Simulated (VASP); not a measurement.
Input:

```
CELL_PARAMETERS angstrom
      0.00000     2.90315     2.90315
      2.90315     0.00000     2.90315
      2.90315     2.90315     0.00000
ATOMIC_POSITIONS crystal
  Sn 0.50000 0.50000 0.50000
  S  0.00000 0.00000 0.00000
```

Computed with r2SCAN meta-GGA, VASP's PBE PAW potentials (set 64) (plane waves; VASP). Run with 400 eV cut-off, 9×9×9 Γ-centred mesh, tetrahedra with Blöchl corrections, potentials Sn_d S.

Unless said otherwise, spin-orbit coupling is left out, though it shifts the bands of the heavy elements here.

**Question.** What does the run give for the energy per atom (σ→0), band gap (over mesh and band path) with the smallest direct gap where there is one?

**Answer.** 
```json
{
 "band gap (over mesh and band path)": "0.02 eV",
 "smallest direct gap (over mesh and band path)": "0.02 eV",
 "energy per atom (σ→0)": "-16.766 eV/atom"
}
```

The absolute energy has meaning only against runs of the same code, potentials and settings.

The structure comes from a computed database's SnS entry (Fm-3m); how it stands against other phases isn't given here. It was relaxed first.
